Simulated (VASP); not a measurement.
# CmAs: single point with r2SCAN+U

The system is CmAs.

```
Cm As
1.0
     5.94093    2.97046    2.97046
     2.97046    5.94093    2.97046
     2.97046    2.97046    5.94093
Cm As
2 2
Cartesian
  0.0000 0.0000 0.0000
  5.9409 5.9409 5.9409
  2.9705 2.9705 2.9705
  8.9114 8.9114 8.9114
```

The cell was built by a generator and needn't be a form met in nature.

```json
{"Program": "VASP 6.6.1", "Task": "single point", "Functional": "r2SCAN", "Potentials or basis": "VASP PAW PBE potentials, release 64 (Cm, As)", "Cutoff": "520 eV", "k mesh": "6 × 6 × 6", "Occupations": "fermi-dirac, width 0.0398 eV", "Spin": "collinear spin, typed start", "Starting moments": "[7.0, 7.0, 0.0, 0.0] μB", "Hubbard terms": "Cm f U = 5.6 eV"}
```

```
Pressure                                              : 1.4 GPa
Band gap on the k mesh                                : none (metal or under the smearing width)
Net moment                                            : 14.01 μB per cell
Site moments                                          : Cm +6.70; As -0.13 μB
Valence electrons inside the program's atomic spheres : Cm 16.15; As 2.93
```

Levels at points of the mesh, in eV from the Fermi level:
Spin up:
| k point | band 28 | band 29 | band 30 | band 31 | band 32 | band 33 |
| --- | --- | --- | --- | --- | --- | --- |
| (0.00, 0.00, 0.00) | 0.82 | 0.82 | 0.82 | 1.36 | 1.36 | 1.36 |
| (0.50, 0.00, 0.00) | -2.08 | -1.48 | -1.48 | 1.52 | 1.52 | 4.48 |
| (0.50, 0.50, 0.00) | -2.29 | -0.58 | -0.28 | -0.28 | 3.30 | 3.52 |
| (0.50, 0.50, 0.50) | -1.31 | -1.31 | -1.31 | 2.19 | 2.19 | 2.48 |
Spin down:
| k point | band 14 | band 15 | band 16 | band 17 | band 18 | band 19 |
| --- | --- | --- | --- | --- | --- | --- |
| (0.00, 0.00, 0.00) | -0.01 | -0.01 | -0.01 | 2.39 | 2.39 | 2.39 |
| (0.50, 0.00, 0.00) | -1.83 | -1.41 | -1.41 | 2.00 | 2.00 | 4.62 |
| (0.50, 0.50, 0.00) | -1.96 | -0.61 | -0.61 | 0.21 | 3.58 | 4.41 |
| (0.50, 0.50, 0.50) | -1.28 | -1.28 | -1.28 | 2.58 | 2.58 | 3.37 |

Eigenvalues of the final occupation matrices:
```csv
site,spin,trace,eigenvalues
site 1 f,1,6.95,0.99 0.99 0.99 0.99 0.99 0.99 0.99
site 1 f,2,0.05,0.00 0.00 0.00 0.00 0.01 0.01 0.01
site 2 f,1,6.95,0.99 0.99 0.99 0.99 0.99 0.99 0.99
site 2 f,2,0.05,0.00 0.00 0.00 0.00 0.01 0.01 0.01
```

It took 49 min on 1 thread of Intel(R) Xeon(R) Platinum 8488C (Sapphire Rapids), on a shared host, peak memory 0.67 GiB.

Caveat: the magnetic or orbital state may not be the lowest; the PAW data sets were made with another functional, which shifts forces and pressure a little; spin-orbit coupling is left out, which moves the levels of the heavy elements; the U is typed as a test and isn't derived for this compound; tetrahedron occupations give inexact forces and stress in metals. The state reached can hang on the start; a lower one may exist.
